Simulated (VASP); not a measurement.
# BAu4 (B/Au(111)) in VASP: single point with PBE

Aim: the single point of BAu4 (B/Au(111)) with PBE.

Program: VASP 6.6.1. These are calculated values, not measurements. Logs are shortened: lines on timing, memory, paths and dates and some standing lists are left out, and cuts for length are marked.

### Step 1. The cell of the first run

The cell holds a slab with vacuum, 5 atoms: a = 2.885 Å, b = 2.885 Å, c = 26.729 Å, α = 90.00°, β = 90.00°, γ = 60.00°.

### Step 2. Single point, PBE

Contents of INCAR:

```
ALGO = Normal
DIPOL = 0.5 0.5 0.511
EDIFF = 1E-6
ENCUT = 520
GGA = PE
IDIPOL = 3
ISIF = 2
ISMEAR = -1
LASPH = True
LCHARG = False
LDIPOL = True
LREAL = False
LWAVE = False
NBANDS = 32
NELM = 80
PREC = Accurate
SIGMA = 0.1
```

Contents of KPOINTS:

```
k-points
0
Gamma
  12 12 1
```

Contents of POSCAR:

```
BAu4
1.0
    2.8849956672      0.0000000000      0.0000000000
    1.4424978336      2.4984795376      0.0000000000
    0.0000000000      0.0000000000     26.7293090083
Au B
4 1
Direct
    0.0000000000      0.0000000000      0.3367090409
    0.3333333333      0.3333333333      0.4248366127
    0.6666666667      0.6666666667      0.5168205415
    0.0000000000      0.0000000000      0.6118111267
    0.3333333333      0.3333333333      0.6638397891
```

Potentials or basis: VASP PAW PBE potentials, release 64 (Au, B).

The run is started by

```
cat potpaw_PBE.64/Au/POTCAR potpaw_PBE.64/B/POTCAR > POTCAR
mpirun -np 1 vasp_std > vasp.out
```

OUTCAR:

```text
EDIFF = 1E-6
   ENCUT = 520
   GGA = PE
   ISIF = 2
   ISMEAR = -1
   LASPH = True
   LREAL = False
   NELM = 80
   PREC = Accurate

 ion  position               nearest neighbor table
   1  0.000  0.000  0.337-   2 2.88   2 2.88   2 2.88
   2  0.333  0.333  0.425-   1 2.88   1 2.88   1 2.88   3 2.97   3 2.97   3 2.97
   3  0.667  0.667  0.517-   2 2.97   2 2.97   2 2.97   4 3.04   4 3.04   4 3.04
   4  0.000  0.000  0.612-   5 2.17   5 2.17   5 2.17   3 3.04   3 3.04   3 3.04
   5  0.333  0.333  0.664-   4 2.17   4 2.17   4 2.17

  LATTYP: Found a hexagonal cell.
 ALAT       =     2.8849956672
 C/A-ratio  =     9.2649390473

  Lattice vectors:

 A1 = (  -1.4424978336,  -2.4984795376,   0.0000000000)
 A2 = (   2.8849956672,   0.0000000000,   0.0000000000)
 A3 = (   0.0000000000,   0.0000000000,  26.7293090083)

Analysis of symmetry for initial positions (statically):
=====================================================================
 Subroutine PRICEL returns:
 Original cell was already a primitive cell.

 Routine SETGRP: Setting up the symmetry group for a
 hexagonal supercell.

 Subroutine GETGRP returns: Found  6 space group operations
 (whereof  6 operations were pure point group operations)
 out of a pool of 24 trial point group operations.

The static configuration has the point symmetry C_3v.

Analysis of symmetry for dynamics (positions and initial velocities):
=====================================================================
 Subroutine PRICEL returns:
 Original cell was already a primitive cell.

 Routine SETGRP: Setting up the symmetry group for a
 hexagonal supercell.

 Subroutine GETGRP returns: Found  6 space group operations
 (whereof  6 operations were pure point group operations)
 out of a pool of 24 trial point group operations.

The dynamic configuration has the point symmetry C_3v.

 Subroutine INISYM returns: Found  6 space group operations
 (whereof  6 operations are pure point group operations),
 and found     1 'primitive' translations

----------------------------------------------------------------------------------------

                                     Primitive cell

  volume of cell :     192.6676

  direct lattice vectors                    reciprocal lattice vectors
     2.884995667  0.000000000  0.000000000     0.346620971 -0.200121711  0.000000000
     1.442497834  2.498479538  0.000000000     0.000000000  0.400243422  0.000000000
     0.000000000  0.000000000 26.729309008     0.000000000  0.000000000  0.037412116

  length of vectors
     2.884995667  2.884995667 26.729309008     0.400243422  0.400243422  0.037412116

  position of ions in fractional coordinates (direct lattice)
     0.000000000  0.000000000  0.336709041
     0.333333333  0.333333333  0.424836613
     0.666666667  0.666666667  0.516820542
     0.000000000  0.000000000  0.611811127
     0.333333333  0.333333333  0.663839789

  ion indices of the primitive-cell ions
   primitive index   ion index
                 1           1
                 2           2
                 3           3
                 4           4
                 5           5

----------------------------------------------------------------------------------------

 KPOINTS: k-points

Automatic generation of k-mesh.
 Grid dimensions read from file:
 generate k-points for:   12   12    1

 Generating k-lattice:

  Cartesian coordinates                     Fractional coordinates (reciprocal lattice)
     0.028885081 -0.016676809  0.000000000     0.083333333  0.000000000  0.000000000
     0.000000000  0.033353619  0.000000000     0.000000000  0.083333333  0.000000000
     0.000000000  0.000000000  0.037412116     0.000000000  0.000000000  1.000000000

  Length of vectors
     0.033353619  0.033353619  0.037412116

  Shift w.r.t. Gamma in fractional coordinates (k-lattice)
     0.000000000  0.000000000  0.000000000

 Subroutine IBZKPT returns following result:
 ===========================================

 Found     19 irreducible k-points:

 Following reciprocal coordinates:
            Coordinates               Weight
  0.000000  0.000000  0.000000      1.000000
  0.083333  0.000000  0.000000      6.000000
  0.166667  0.000000  0.000000      6.000000
  0.250000  0.000000  0.000000      6.000000
  0.333333  0.000000  0.000000      6.000000
  0.416667  0.000000  0.000000      6.000000
[... 11 lines left out ...]
 -0.416667  0.250000  0.000000     12.000000
 -0.333333  0.333333  0.000000      2.000000
   k-points           NKPTS =     19   k-points in BZ     NKDIM =     19   number of bands    NBANDS=     32
   number of dos      NEDOS =    301   number of ions     NIONS =      5
   total plane-waves  NPLWV = 115200
   dimension x,y,z NGX =    24 NGY =   24 NGZ =  200
   dimension x,y,z NGXF=    48 NGYF=   48 NGZF=  400
   ions per type =               4   1
   NGX,Y,Z   is equivalent  to a cutoff of  13.83, 13.83, 12.44 a.u.
   NGXF,Y,Z  is equivalent  to a cutoff of  27.66, 27.66, 24.88 a.u.
 SYSTEM =  unknown system
   PREC   = accura    normal or accurate (medium, high low for compatibility)
   ISTART =      0    job   : 0-new  1-cont  2-samecut
   ICHARG =      2    charge: 1-file 2-atom 10-const
   ISPIN  =      1    spin polarized calculation?
   LNONCOLLINEAR =      F non collinear calculations
   LSORBIT =      F    spin-orbit coupling
   LASPH  =      T    aspherical Exc in radial PAW
   ENCUT  =  520.0 eV  38.22 Ry    6.18 a.u.   5.36  5.36 49.70*2*pi/ulx,y,z
   NELM   =     80;   NELMIN=  2; NELMDL= -5     # of ELM steps
   EDIFF  = 0.1E-05   stopping-criterion for ELM
   LREAL  =      F    real-space projection
   EDIFFG = 0.1E-04   stopping-criterion for IOM
   NSW    =      0    number of steps for IOM
   IBRION =     -1    ionic relax: 0-MD 1-quasi-New 2-CG
   NFREE  =      0    steps in history (QN), initial steepest desc. (CG)
   ISIF   =      2    stress and relaxation
   ISYM   =      2    0-nonsym 1-usesym 2-fastsym
   POTIM  = 0.5000    time-step for ionic-motion
   TEBEG  =    0.0;   TEEND  =   0.0 temperature during run
   PSTRESS=    0.0 pullay stress
   NELECT =      47.0000    total number of electrons
   NUPDOWN=      -1.0000    fix difference up-down
   EMIN   =  10.00;   EMAX   =-10.00  energy-range for DOS
   EFERMI =   0.00;   METHOD = LEGACY
   ISMEAR =    -1;   SIGMA  =   0.10  broadening in eV -4-tet -1-fermi 0-gaus
   EFERMI_NEDOS =   21; number of points for ismear=-14 and -15
   IALGO  =     38    algorithm
   IMIX   =      4    mixing-type and parameters
     AMIX     =   0.40;   BMIX     =  1.00
     AMIX_MAG =   1.60;   BMIX_MAG =  1.00
  volume/ion in A,a.u.               =      38.53       260.04
  Fermi-wavevector in a.u.,A,eV,Ry     =   1.022911  1.933022 14.236416  1.046347
  Thomas-Fermi vector in A             =   2.156616
   LORBIT       =      0    0 simple, 1 ext, 2 COOP (PROOUT), +10 PAW based schemes
   GGA     = PE    functional components
   LHFCALC =     F    Hartree Fock is set to
   AEXX    =    0.0000 exact exchange contribution
   IVDW    =     0    specifies the selected vdW correction
   LEPSILON=     F    determine dielectric tensor
   LRPA    =     F    only Hartree local field effects (RPA)
 non-spin polarized calculation
  energy-cutoff  :      520.00
  volume of cell :      192.67
 maximum number of plane-waves:      5283
 NGX is ok and might be reduce to    24
   NGX = 11   NGY = 11   NGZ = 99

 dipolmoment           0.000000      0.000000     -0.084988 electrons x Angstroem

 number of electron      47.0000007 magnetization

 dipolmoment           0.000000      0.000000      0.019522 electrons x Angstroem

 Free energy of the ion-electron system (eV)
  ---------------------------------------------------
  ext. energy  EPLUGINS =         0.00000000
  ---------------------------------------------------
  free energy    TOTEN  =       -16.04616556 eV

  energy without entropy =      -15.96086864  energy(sigma->0) =      -16.00351710

 E-fermi :   0.4600     XC(G=0):  -5.6916

 val. band max:        0.4564232427   @ k =   0.5000   0.0000   0.0000
 cond. band min:       0.4647638818   @ k =   0.4167   0.1667   0.0000
 fundamental gap:      0.0083406391
 Fermi energy:         0.4600094450

 k-point     1 :       0.0000    0.0000    0.0000
  band No.  band energies     occupation
      1     -11.2044      2.00000
      2      -8.6166      2.00000
      3      -7.3962      2.00000
      4      -6.8767      2.00000
      5      -6.6612      2.00000
      6      -5.8690      2.00000
[... 24 lines left out ...]
     31       5.9201      0.00000
     32       6.5254      0.00000

 k-point     2 :       0.0833    0.0000    0.0000
  band No.  band energies     occupation
      1     -11.0250      2.00000
      2      -8.4109      2.00000
      3      -7.2094      2.00000
      4      -6.7886      2.00000
      5      -6.4731      2.00000
      6      -5.9932      2.00000
[... 24 lines left out ...]
     31       5.9451      0.00000
     32       6.6949      0.00000

 k-point     3 :       0.1667    0.0000    0.0000
  band No.  band energies     occupation
      1     -10.5283      2.00000
      2      -7.8468      2.00000
      3      -6.7819      2.00000
      4      -6.6486      2.00000
      5      -6.1378      2.00000
      6      -5.9754      2.00000
[... 24 lines left out ...]
     31       6.4319      0.00000
     32       7.1936      0.00000

 k-point     4 :       0.2500    0.0000    0.0000
  band No.  band energies     occupation
      1      -9.8619      2.00000
      2      -7.2109      2.00000
      3      -6.8573      2.00000
      4      -6.3489      2.00000
      5      -5.7865      2.00000
      6      -5.5998      2.00000
[... 24 lines left out ...]
     31       7.2264      0.00000
     32       7.9789      0.00000

 k-point     5 :       0.3333    0.0000    0.0000
  band No.  band energies     occupation
      1      -9.3019      2.00000
      2      -7.3005      2.00000
      3      -6.5235      2.00000
      4      -6.2151      2.00000
      5      -5.7164      2.00000
      6      -5.5969      2.00000
[... 409 lines left out ...]
     31       6.5202      0.00000
     32       8.6144      0.00000

 k-point    17 :       0.5000    0.2500    0.0000
  band No.  band energies     occupation
      1      -8.6395      2.00000
      2      -6.6863      2.00000
      3      -6.2768      2.00000
      4      -5.8722      2.00000
      5      -5.4856      2.00000
      6      -5.4212      2.00000
[... 24 lines left out ...]
     31       7.5900      0.00000
     32       8.0882      0.00000

 k-point    18 :      -0.4167    0.2500    0.0000
  band No.  band energies     occupation
      1      -8.4702      2.00000
      2      -6.7587      2.00000
      3      -6.0571      2.00000
      4      -5.7795      2.00000
      5      -5.5228      2.00000
      6      -5.2919      2.00000
[... 24 lines left out ...]
     31       6.8442      0.00000
     32       7.5380      0.00000

 k-point    19 :      -0.3333    0.3333    0.0000
  band No.  band energies     occupation
      1      -8.3531      2.00000
      2      -6.7273      2.00000
      3      -5.8098      2.00000
      4      -5.7997      2.00000
      5      -5.6552      2.00000
      6      -5.1311      2.00000
[... 24 lines left out ...]
     31       6.5735      0.00000
     32       7.1741      0.00000

------------------------ aborting loop because EDIFF is reached ----------------------------------------

 vacuum level on the upper side and lower side of the slab       (xc-potential included)         0.232        -0.248

  FORCE on cell =-STRESS in cart. coord.  units (eV):
  Direction    XX          YY          ZZ          XY          YZ          ZX
  --------------------------------------------------------------------------------------
  -------------------------------------------------------------------------------------
  Total        3.8670625      3.8670625      1.1002252      0.0000000      0.0000000      0.0000000
  in kB       32.1575590     32.1575590      9.1492074      0.0000000      0.0000000      0.0000000
  external PRESSURE =      24.4881085 kB  Pullay stress =       0.0000000 kB

 VOLUME and BASIS-vectors are now :
 -----------------------------------------------------------------------------
  energy-cutoff  :      520.00
  volume of cell :      192.67
      direct lattice vectors                 reciprocal lattice vectors
     2.884995667  0.000000000  0.000000000     0.346620971 -0.200121711  0.000000000
     1.442497834  2.498479538  0.000000000     0.000000000  0.400243422  0.000000000
     0.000000000  0.000000000 26.729309008     0.000000000  0.000000000  0.037412116

 POSITION                                       TOTAL-FORCE (eV/Angst)
 -----------------------------------------------------------------------------------
      0.00000      0.00000      9.00000        -0.000000     -0.000000     -0.492780
      1.44250      0.83283     11.35559        -0.000000      0.000000      0.493579
      2.88500      1.66565     13.81426         0.000000      0.000000      0.005282
      0.00000      0.00000     16.35329        -0.000000      0.000000     -0.016994
      1.44250      0.83283     17.74398        -0.000000      0.000000      0.010913
 -----------------------------------------------------------------------------------
    total drift:                               -0.000000     -0.000000      0.000248

  FREE ENERGIE OF THE ION-ELECTRON SYSTEM (eV)
  ---------------------------------------------------
  free  energy   TOTEN  =       -16.0461655609 eV

  energy  without entropy=      -15.9608686386  energy(sigma->0) =      -16.00351710

 vacuum level on the upper side and lower side of the slab         6.073         5.586
```

It took 8.6 min on 1 thread of AMD EPYC 7R43 (Zen 3), shared host; peak memory 0.33 GiB.

Results:

| Quantity | Value |
| --- | --- |
| Free energy | -16.0462 eV |
| Largest force | 0.494 eV/Å |

Forces on the atoms (eV/Å):
```
Au   0.000  0.000 -0.493
Au   0.000  0.000  0.494
Au   0.000  0.000  0.005
Au   0.000  0.000 -0.017
B    0.000  0.000  0.011
```

Caveat: spin-orbit coupling is left out, which moves the levels of the heavy elements.
